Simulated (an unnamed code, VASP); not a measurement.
# BeHg2: VASP beside the unnamed code

Aim: how closely do two programs agree when they are given the same cell, functional and k mesh? The cell is generated by rule, not measured, and may not be a known phase. Of the first pair: The cell is taken from a series of runs on this material, whose earlier steps may have relaxed, scaled, displaced or heated it; both programs get it as it stands.

Method: plane waves, with VASP 6.6.1 beside it; PBEsol, in the unnamed code.

## 1. Set-up

Symmetry: P6/mmm, No. 191, hexagonal system. Conventional cell: a = 4.947 Å, b = 4.947 Å, c = 2.747 Å, α = 90.00°, β = 90.00°, γ = 120.00°. Nearest to Be lie 2 Be at 2.75 Å. Nearest to Hg lie 5 Hg at 2.75 to 2.86 Å. Farther neighbours are not listed.

Structure file:

```xyz
3
Lattice="4.9472 0.0000 0.0000 -2.4736 4.2844 0.0000 0.0000 0.0000 2.7468" Properties=species:S:1:pos:R:3 pbc="T T T"
Be    0.0000    0.0000    0.0000
Hg    0.0000    2.8563    1.3734
Hg    2.4736    1.4281    1.3734
```

## 2. VASP: relaxation of cell and atoms, PBEsol, pair 1

The relaxed volume is the usual yardstick between codes: in a stiff, nearly cubic crystal its relative difference is about their pressure difference at one cell divided by the bulk modulus.

Lines of VASP's logs that name or quote its potential files are left out.

INCAR reads:

```
SYSTEM = BeHg2
PREC = Accurate
ENCUT = 600
EDIFF = 1E-07
NELM = 120
ISMEAR = 1
SIGMA = 0.2
LREAL = .FALSE.
ALGO = Normal
GGA = PS
NBANDS = 19
LORBIT = 11
LWAVE = .FALSE.
LCHARG = .FALSE.
ISIF = 3
IBRION = 2
NSW = 80
EDIFFG = -0.005
LASPH = .TRUE.
GGA_COMPAT = .FALSE.
NELMIN = 4
KPAR = 2
```

POSCAR reads:

```
BeHg2
1.0
    4.9471970000     -0.0000030000      0.0000000000
   -2.4735960000      4.2844000000      0.0000000000
    0.0000000000      0.0000000000      2.7468090000
Be Hg
1 2
Direct
    0.0000000000      0.0000000000      0.0000000000
    0.3333333333      0.6666666667      0.5000000000
    0.6666666667      0.3333333333      0.5000000000
```

KPOINTS reads:

```
Automatic mesh
0
Gamma
12 12 16
0 0 0
```

PAW data sets: Be and Hg (PBE family, release 64).

On the command line:

```console
> mpirun -np 2 vasp_std
```

Numbers of over 12 decimals in the logs are rounded to 6 here.

Log:

```text
[banner, memory and clock lines left out]
running    2 mpi-ranks, on    1 nodes
 distrk:  each k-point on    1 cores,    2 groups
 distr:  one band on    1 cores,    1 groups

 POSCAR found type information on POSCAR BeHg
 POSCAR found :  2 types and       3 ions
|                                                                             |
|               ----> ADVICE to this user running VASP <----                  |
|                                                                             |
|     You enforced a specific xc type in the INCAR file but a different       |
|     [... a line on the potential file left out ...]
|     I HOPE YOU KNOW WHAT YOU ARE DOING!                                     |
|                                                                             |

 LDA part: xc-table for (Slater+PW92), standard interpolation
 POSCAR, INCAR and KPOINTS ok, starting setup
 FFT: planning ... GRIDC
 FFT: planning ... GRID_SOFT
 FFT: planning ... GRID
 WAVECAR not read
 entering main loop
       N       E                     dE             d eps       ncg     rms          rms(c)
DAV:   1     0.199448492726E+03    0.19945E+03   -0.14330E+04  6498   0.146E+03
DAV:   2     0.188944595762E+01   -0.19756E+03   -0.18847E+03  6729   0.340E+02
DAV:   3    -0.361380323145E+01   -0.55032E+01   -0.54602E+01  7757   0.624E+01
DAV:   4    -0.363329356769E+01   -0.19490E-01   -0.19455E-01  7098   0.338E+00
DAV:   5    -0.363333381166E+01   -0.40244E-04   -0.40242E-04  7208   0.165E-01    0.870E+00
DAV:   6    -0.327571635363E+01    0.35762E+00   -0.11730E+00  8073   0.103E+01    0.688E+00
DAV:   7    -0.326002917765E+01    0.15687E-01   -0.63401E-02  6903   0.173E+00    0.338E+00
DAV:   8    -0.325509538245E+01    0.49338E-02   -0.50007E-03  6648   0.816E-01    0.922E-02
DAV:   9    -0.325505418079E+01    0.41202E-04   -0.29422E-04  7280   0.179E-01    0.284E-02
DAV:  10    -0.325506218710E+01   -0.80063E-05   -0.28729E-05  7375   0.422E-02    0.117E-02
DAV:  11    -0.325506307792E+01   -0.89082E-06   -0.34753E-06  7171   0.186E-02    0.522E-03
DAV:  12    -0.325506305025E+01    0.27662E-07   -0.42191E-07  5632   0.514E-03
   1 F= -.32550631E+01 E0= -.32551375E+01  d E =-.325506E+01
 curvature:   0.00 expect dE= 0.000E+00 dE for cont linesearch  0.000E+00
 trial: gam= 0.00000 g(F)=  0.157E-45 g(S)=  0.310E-02 ort = 0.000E+00 (trialstep = 0.100E+01)
 search vector abs. value=  0.310E-02
 bond charge predicted
       N       E                     dE             d eps       ncg     rms          rms(c)
DAV:   1    -0.329821815031E+01   -0.43155E-01   -0.84569E-01  6828   0.997E+00    0.140E+00
DAV:   2    -0.325926984360E+01    0.38948E-01   -0.11672E-01  6895   0.394E+00    0.554E-01
DAV:   3    -0.325682946407E+01    0.24404E-02   -0.65027E-03  6887   0.714E-01    0.473E-01
DAV:   4    -0.325623286023E+01    0.59660E-03   -0.11973E-03  6749   0.209E-01    0.293E-02
DAV:   5    -0.325620549751E+01    0.27363E-04   -0.39488E-04  7115   0.183E-01    0.331E-02
DAV:   6    -0.325619461877E+01    0.10879E-04   -0.65863E-05  6759   0.935E-02    0.562E-03
DAV:   7    -0.325619467362E+01   -0.54850E-07   -0.68875E-07  6966   0.552E-03
   2 F= -.32561947E+01 E0= -.32563773E+01  d E =-.113162E-02
 trial-energy change:   -0.001132  1 .order   -0.001162   -0.003103    0.000780
 step:   0.7915(harm=  0.7991)  dis= 0.00000  next Energy=    -3.256276 (dE=-0.121E-02)
 bond charge predicted
       N       E                     dE             d eps       ncg     rms          rms(c)
DAV:   1    -0.325811342496E+01   -0.19188E-02   -0.36636E-02  6819   0.207E+00    0.283E-01
DAV:   2    -0.325640242667E+01    0.17110E-02   -0.51894E-03  6881   0.830E-01    0.109E-01
DAV:   3    -0.325630152930E+01    0.10090E-03   -0.28128E-04  6861   0.145E-01    0.926E-02
DAV:   4    -0.325628115910E+01    0.20370E-04   -0.53083E-05  6743   0.437E-02    0.588E-03
DAV:   5    -0.325628009505E+01    0.10640E-05   -0.14326E-05  6917   0.336E-02    0.788E-03
DAV:   6    -0.325628014369E+01   -0.48648E-07   -0.17985E-06  6737   0.151E-02    0.112E-03
DAV:   7    -0.325628020665E+01   -0.62954E-07   -0.22322E-08  3396   0.951E-04
   3 F= -.32562802E+01 E0= -.32564407E+01  d E =-.121716E-02
 curvature:  -0.40 expect dE=-0.239E-06 dE for cont linesearch -0.140E-07
 trial: gam= 0.00356 g(F)=  0.983E-45 g(S)=  0.600E-06 ort =-0.104E-04 (trialstep = 0.958E+00)
 search vector abs. value=  0.565E-06
 reached required accuracy - stopping structural energy minimisation
```

From OUTCAR (step 2):

```text
ion  position               nearest neighbor table
   1  0.000  0.000  0.000-
   2  0.333  0.667  0.500-   3 2.86   3 2.86   3 2.86
   3  0.667  0.333  0.500-   2 2.86   2 2.86   2 2.86

  LATTYP: Found a hexagonal cell.
 ALAT       =     4.9471970000
 C/A-ratio  =     0.5552253124

 Subroutine GETGRP returns: Found 24 space group operations
 (whereof 24 operations were pure point group operations)

The static configuration has the point symmetry D_6h.

 Found    171 irreducible k-points:

   k-points           NKPTS =    171   k-points in BZ     NKDIM =    171   number of bands    NBANDS=     19

   dimension x,y,z NGX =    40 NGY =   40 NGZ =   24
   dimension x,y,z NGXF=    80 NGYF=   80 NGZF=   48

   ENCUT  =  600.0 eV  44.10 Ry    6.64 a.u.   9.88  9.88  5.49*2*pi/ulx,y,z

   NELECT =      26.0000    total number of electrons

 k-points in reciprocal lattice and weights: Automatic mesh
   0.00000000  0.00000000  0.00000000       0.000
   0.08333333 -0.00000000  0.00000000       0.003
   0.16666667 -0.00000000  0.00000000       0.003
   0.25000000  0.00000000  0.00000000       0.003
   0.33333333 -0.00000000  0.00000000       0.003
   0.41666667  0.00000000  0.00000000       0.003
   0.50000000  0.00000000  0.00000000       0.001
   0.08333333  0.08333333  0.00000000       0.003
   0.16666667  0.08333333  0.00000000       0.005
[...]
0.33333333  0.25000000  0.50000000       0.005
   0.33333333  0.33333333  0.50000000       0.001

 average (electrostatic) potential at core
       1 -38.1608       2 -40.2849       3 -40.2849

 E-fermi :   3.3988

 k-point     1 :       0.0000    0.0000    0.0000
  band No.  band energies     occupation
    ...
      9      -3.3254      2.00000
     10      -2.7988      2.00000
     11      -2.7988      2.00000
     12       2.9500      2.00673
     13       2.9986      2.01593
     14       3.9984     -0.00019
     15       3.9984     -0.00019
     16       4.2152     -0.00000
     17       4.2152     -0.00000
     18      11.5544      0.00000
    ...

 k-point     2 :       0.0833   -0.0000    0.0000
  band No.  band energies     occupation
    ...
     10      -2.8062      2.00000
     11      -2.7946      2.00000
     12       2.1952      2.00000
     13       2.7910      2.00015
     14       3.2635      1.90312
     15       4.0434     -0.00005
     16       5.0221     -0.00000
     17       5.3593     -0.00000
     18      11.5935      0.00000
     19      15.6918      0.00000

 k-point     3 :       0.1667   -0.0000    0.0000
  band No.  band energies     occupation
    ...
     10      -2.8269      2.00000
     11      -2.7833      2.00000
     12       0.9781      2.00000
     13       2.5134      2.00000
     14       2.5645      2.00000
     15       4.6402     -0.00000
     16       5.9927     -0.00000
     17       6.8700     -0.00000
     18      11.7019      0.00000
     19      14.6331      0.00000

  Total       -0.0039376     -0.0039376      0.0025109      0.0000000      0.0000000      0.0000000
  in kB       -0.1073584     -0.1073584      0.0684594      0.0000000      0.0000000      0.0000000
  external PRESSURE =      -0.0487524 kB  Pullay stress =       0.0000000 kB

  energy-cutoff  :      600.00
  volume of cell :       58.76
      direct lattice vectors                 reciprocal lattice vectors
     4.959309381 -0.000003008  0.000000000     0.201641050  0.116417350 -0.000000000
    -2.479652185  4.294889635 -0.000000000     0.000000141  0.232834935 -0.000000000
     0.000000000  0.000000000  2.758867744    -0.000000000  0.000000000  0.362467538

 POSITION                                       TOTAL-FORCE (eV/Angst)
 -----------------------------------------------------------------------------------
      0.00000      0.00000      2.75887         0.000000      0.000000      0.000000
      0.00000      2.86326      1.37943         0.000000     -0.000000      0.000000
      2.47966      1.43163      1.37943        -0.000000      0.000000     -0.000000
 -----------------------------------------------------------------------------------
    total drift:                                0.000000     -0.000000      0.000000

  FREE ENERGIE OF THE ION-ELECTRON SYSTEM (eV)
  ---------------------------------------------------
  free  energy   TOTEN  =        -3.2562802066 eV

  energy  without entropy=       -3.2567615926  energy(sigma->0) =       -3.25644067

 reached required accuracy - stopping structural energy minimisation

 total charge
# of ion       s       p       d       tot
------------------------------------------
    1        0.363   0.280   0.000   0.643
    2        0.845   0.401   9.307  10.553
    3        0.845   0.401   9.307  10.553
--------------------------------------------------
tot          2.053   1.082  18.613  21.749

[... 3 further parts left out ...]
```

CONTCAR:

```
BeHg2
   1.00000000000000
     4.9593093813893185   -0.0000030076222671    0.0000000000000000
    -2.4796521848139519    4.2948896354139885   -0.0000000000000000
     0.0000000000000000    0.0000000000000000    2.7588677443653262
  Be              Hg
     1     2
Direct
     0.0000000000000000    0.0000000000000000    1.0000000000000000
     0.3333333332999970    0.6666666667000030    0.5000000000000000
     0.6666666667000030    0.3333333332999970    0.5000000000000000
```

The run keeps the 24 symmetry operations of its start, so it cannot find a distortion of lower symmetry.

## 3. The unnamed code: relaxation of cell and atoms, PBEsol, pair 1

The unnamed code runs on its default PAW (the set named soft_2) files.

The same cell, functional, mesh and smearing now go to the unnamed code, which takes its cutoff from its data sets.

input.yaml reads:

```yaml
crystal:
  lattice:
    - [4.9471970928, -3.3909e-06, 0.0]
    - [-2.4735956098, 4.2844000554, 0.0]
    - [0.0, 0.0, 2.7468091625]
  atoms:
    - { symbol: Be, position: [0.0, 0.0, 0.0] }
    - { symbol: Hg, position: [0.3333333333, 0.6666666667, 0.5] }
    - { symbol: Hg, position: [0.6666666667, 0.3333333333, 0.5] }
kpoints:
  mp_grid: { grid: [12, 12, 16] }
hamiltonian:
  xc: pbesol
scf:
  occupations: { method: methfessel_paxton, width: 0.2 }
output:
  forces: true
  stress: true
  eigenvalues: true
relax:
  adjacent_minimum: "off"
  f_tol: 0.001
  max_steps: 60
  cell: { stress_tol: 0.01 }
```

On the command line:

```console
> dft run input.yaml --threads 8 --pin off --max-ram 14336MiB --backend cpu --events-out ev --progress --plain --runs-dir out
```

Log:

```text
Engine: dft, x86_64-unknown-linux-gnu
Pseudopotentials: kind: paw
Pseudopotential: Be, paw, valence charge 2, recommended cutoff 420 eV (normal), Be.paw
Pseudopotential: Hg, paw, valence charge 20, recommended cutoff 420 eV (normal), Hg.paw
Functional definition: PBEsol
  exchange = pbesol_x
  correlation = pbesol_c
Crystal: 3 atoms, lattice volume = 58.221 Å³
Basis set: ecut = 420 eV, 1131 PW (Γ), exchange–correlation on 72×72×40 points (8 copies of the dense FFT grid, shifted against one another)
Bands: 26, of which v1, the nominal top of the filled ones, is band 21 counted from 1 (20 counted from 0)
Symmetry: 24 space group operations
Space group: P6/mmm (ITA 191), of the structure as read, at distance tolerance 3.9e-5 Å
k-points: 171 of 2304
Non-local potential: Be, projectors of the file, l = 0: 2, l = 1: 2, l = 2: 1
Non-local potential: Hg, projectors of the file, l = 0: 3, l = 1: 2, l = 2: 2, l = 3: 1
PAW form: soft (Blöchl's): semilocal exchange-correlation on the pseudo side does not see the compensation charge
PAW frozen core: Be, regenerated for the run's functional, and the local potential with it (the file was generated under x = pbe(κ = 0.804, μ = 0.219515), c = pbe(β = 0.066725))
PAW frozen core: Hg, regenerated for the run's functional, and the local potential with it (the file was generated under x = pbe(κ = 0.804, μ = 0.219515), c = pbe(β = 0.066725))
PAW one-centre angular grid: Be, 110 points (default); XC on 64 Gauss nodes
PAW one-centre angular grid: Hg, 590 points (default); XC on 64 Gauss nodes
Initial density: superposition of atomic densities (neutral atoms: chi_scale 0, normalization atom), corrected by the library's trained network
Initial wavefunctions: pseudopotential atomic-orbital guess
Functional: x = pbesol(κ = 0.804, μ = 0.123457), c = pbesol(β = 0.046)
SCF iter   1: F=—  HF=-27424.531212 eV  |F-HF|=—  |Δ(HF+E_count)|=         —  Δρ=3.85e-3  dr2=1.13e-2  ethr=1.77e-3  ⟨swp⟩=5.2  Hψ=17398  notcnv=0
preconditioner: auto → Kerker (q_TF=auto, 2.584 Å⁻¹)  [metal: Δε(μ)=0.048 eV  Ē_g=10.487 eV  σ=0.200 eV  W_gap=0.20  n_scr=14 (ndim 8)  ℏωp=24.8 eV  f_vac=0.000  D(μ)=1.00/eV (n_scr^D=6)]
SCF iter   2: F=—  HF=-27424.530624 eV  |F-HF|=—  |Δ(HF+E_count)|=   5.87e-4  S|Δr|=    0.00e0  Δρ=2.25e-3  dr2=4.95e-3  ethr=2.70e-5  ⟨swp⟩=2.0  Hψ=7000  notcnv=0
SCF iter   3: F=—  HF=-27424.529337 eV  |F-HF|=—  |Δ(HF+E_count)|=   1.29e-3  S|Δr|=    0.00e0  Δρ=4.64e-4  dr2=3.38e-4  ethr=1.18e-5  ⟨swp⟩=1.8  Hψ=4652  notcnv=0
SCF iter   4: F=—  HF=-27424.529248 eV  |F-HF|=—  |Δ(HF+E_count)|=   8.91e-5  S|Δr|=    0.00e0  Δρ=1.37e-4  dr2=4.82e-6  ethr=8.05e-7  ⟨swp⟩=1.9  Hψ=4704  notcnv=0
SCF iter   5: F=—  HF=-27424.529247 eV  |F-HF|=—  |Δ(HF+E_count)|=   1.36e-6  S|Δr|=    0.00e0  Δρ=2.49e-5  dr2=3.05e-7  ethr=1.15e-8  ⟨swp⟩=2.5  Hψ=7186  notcnv=0
SCF iter   6: F=-27424.529247 eV  HF=-27424.529247 eV  |F-HF|=2.27e-9  |Δ(HF+E_count)|=   3.74e-8  S|Δr|=    0.00e0  Δρ=6.74e-6  dr2=2.49e-8  ethr=2.38e-10  ⟨swp⟩=6.2  Hψ=16347  notcnv=0
SCF 1 converged in 6 iterations: F = -27424.529247 eV  dr2 = 2.49e-8
  greatest PAW one-centre occupation: 1.000 electrons in one spin orbital (limit 2), on the Hg atom at site 2 (counted from 0), in its partial waves of l = 0
relax step   1: F+E_penalty+E_count = -27424.52924670 eV  Δ(F+E_penalty+E_count) = +0.000e0 eV  max|allowed force component| = 3.238e-17 eV/Å  Δτ_max = 0.0000 Å  P = +0.002 GPa  Ω = 58.221 Å³  (6 SCF iters, dr2 threshold 1.00e-7 eV, accepted)
[...]
relax step   3: F+E_penalty+E_count = -27424.52927080 eV  Δ(F+E_penalty+E_count) = -4.556e-6 eV  max|allowed force component| = 6.476e-17 eV/Å  Δτ_max = 0.0000 Å  P = -0.011 GPa  Ω = 58.281 Å³  energy of the carried Pulay correction = -1.273e-5 eV  (5 SCF iters, dr2 threshold 4.67e-9 eV, accepted)
[...]
relax step   4: F+E_penalty+E_count = -27424.52927719 eV  Δ(F+E_penalty+E_count) = -6.392e-6 eV  max|allowed force component| = 4.780e-17 eV/Å  Δτ_max = 0.0000 Å  P = +0.023 GPa  Ω = 58.251 Å³  energy of the carried Pulay correction = -5.200e-6 eV  (5 SCF iters, dr2 threshold 2.94e-10 eV, rejected (line search))
[...]
relax step   5: F+E_penalty+E_count = -27424.52927363 eV  Δ(F+E_penalty+E_count) = -2.831e-6 eV  max|allowed force component| = 6.476e-17 eV/Å  Δτ_max = 0.0000 Å  P = -0.001 GPa  Ω = 58.271 Å³  energy of the carried Pulay correction = -1.028e-5 eV  (7 SCF iters, accepted)
[...]
relax step   6: F+E_penalty+E_count = -27424.52928090 eV  Δ(F+E_penalty+E_count) = -7.269e-6 eV  max|allowed force component| = 9.252e-17 eV/Å  Δτ_max = 0.0000 Å  P = -0.001 GPa  Ω = 58.271 Å³  stress off target by 1.26e-3 GPa  SCF on the basis re-selected at this cell (its energy is not comparable with the rows above)  (4 SCF iters)
basis re-selected at this cell: Δ(F+E_penalty+E_count) = -7.269e-6 eV, ΔP = +0.000 GPa vs the last step (what re-selecting the basis moved, of the pressure what is left beyond the Pulay correction that the steps carried, after the strain that the cell walked since its last selection, with what the two solves' SCF thresholds leave and, on support functions, any second-order correction that the steps lacked; it is no m [...]
SCF converged after 4 iterations
Stability not checked: this state was not tested for a lower state beside it, because cold or Methfessel-Paxton smearing, or corrected tetrahedra, fill the levels in a way that the test cannot read (fill_not_monotonic; see scf.lower_state_search)
Free energy (F): -27424.529281 eV
Harris-Foulkes:  -27424.529281 eV  (|F-HF|=0.00e0)
Internal energy: -27424.529369 eV  (E = F + TS)
E sigma→0 (E₀):  -27424.529303 eV
Entropy (-TS):   0.000088 eV (0.029 meV/atom)
Fermi energy:    13.417056 eV
--- Per-component energies (eV) ---
  E_band       = -836.006123
  E_kinetic    = 1223.657603
  E_local      = -6105.801975  (includes V_loc(G=0)·N_el)
  E_nonlocal   = 154.652550
  E_hartree    = 2660.792753
  E_xc         = -456.642567
  E_vxc        = -543.238903  (∫ρ·V_xc dr)
  E_paw        = -19657.053343  (= ΣΔE_a)
  E_vpaw       = -886.862677  (= ΣTr[D̂ρ^β])
  E_aug_tail   = 0.001788  (compensation charges beyond the density's cutoff)
  E_ewald      = -5244.803012
  E_core_change = 0.666834  (= ΣΔE_core)
  E_smearing   = 0.000088  (= −TS)
  E_closure    = 0.000000  (closes the sum)
  Σ components = -27424.529281   (vs F -27424.529281, Δ=0.00e0)
--- Forces (eV/Å), atoms counted from 1 ---
  atom   1  Be     0.00000000     0.00000000     0.00000000
  atom   2  Hg    -0.00000000    -0.00000000     0.00000000
  atom   3  Hg     0.00000000     0.00000000    -0.00000000
  max |Σ_I F_I| component: 9.25e-18 eV/Å
--- Stress (GPa, compression-positive) ---
       -0.001265      -0.000000       0.000000
       -0.000000      -0.001265       0.000000
        0.000000       0.000000      -0.000629
  P = ⅓ Tr σ = -0.0011 GPa (-0.011 kbar)
--- Band table (eV; the first three rows and the last of 171) ---
  k-point 0: bands = [... 17 lower, 7.2110, 7.2110, 12.9296, 13.0081, 13.9739, 13.9739, 14.2145, 14.2145, ... 1 higher]
  k-point 1: bands = [... 17 lower, 7.1552, 7.1552, 12.9728, 13.0493, 14.1225, 14.1225, 14.2868, 14.2868, ... 1 higher]
  k-point 2: bands = [... 17 lower, 7.0020, 7.0020, 13.1039, 13.1778, 14.4971, 14.4971, 14.5417, 14.5417, ... 1 higher]
  k-point 170: bands = [... 17 lower, 7.4449, 11.8351, 12.9421, 12.9421, 13.2020, 13.2020, 14.4785, 19.1779, ... 1 higher]
--- Relaxed structure (5 steps of the walk, 4 accepted, 1 SCFs on fresh bases) ---
  F+E_penalty+E_count = -27424.52928090 eV   max|allowed force component| = 9.252e-17 eV/Å   (the final SCF, on the basis selected at the relaxed cell)
  cell:  # Å, volume = 58.2707 Å³
    - [4.953087, -3.3949341458137822e-6, 0]
    - [-2.476541, 4.289501, 0]
    - [0, 0, 2.742632]
  atoms:
    - { symbol: Be, position: [0, 0, 0] }
    - { symbol: Hg, position: [0.333333, 0.666667, 0.5] }
    - { symbol: Hg, position: [0.666667, 0.333333, 0.5] }
```

The job ended after 4.3 s (8 threads of AMD EPYC 9R45 (Zen 5), shared host; peak memory 0.64 GiB).

## 4. Comparison

Known differences besides the potentials themselves: the data sets hold 42 valence electrons in the unnamed code (on its default PAW (the set named soft_2) files) and 26 in VASP; the cutoff is 420 eV in the unnamed code and 600 eV in VASP; the unnamed code makes its cores anew for this functional, VASP keeps those of its PBE data sets; the unnamed code adds a Pulay correction to the stress that steers its cell, VASP none. Total energies have different zeros and are not compared.

Both answers:

```csv
quantity,unnamed code,VASP,difference
volume (Å³),58.27,58.76,-0.84 %
"edge a after relaxation, in the typed setting (Å)",4.953,4.959,-0.13 %
"edge c after relaxation, in the typed setting (Å)",2.743,2.759,-0.59 %
```

(Part 1 of 2 ends here.)

[Lines on the potential files, build, host, timing and source positions are cut from VASP's logs without a mark.]

[Logs are printed without paths, hosts, clocks, repeated set-up lines and the standing remarks that a program may print on its own settings, such as how far it seeks lower states.]

[Hosts, paths, dates, database ids (printed as entryN), source tags and the programs' standing remarks are cut or masked in the printed files.]

[VASP runs that did not converge can be left out without a line of their own.]
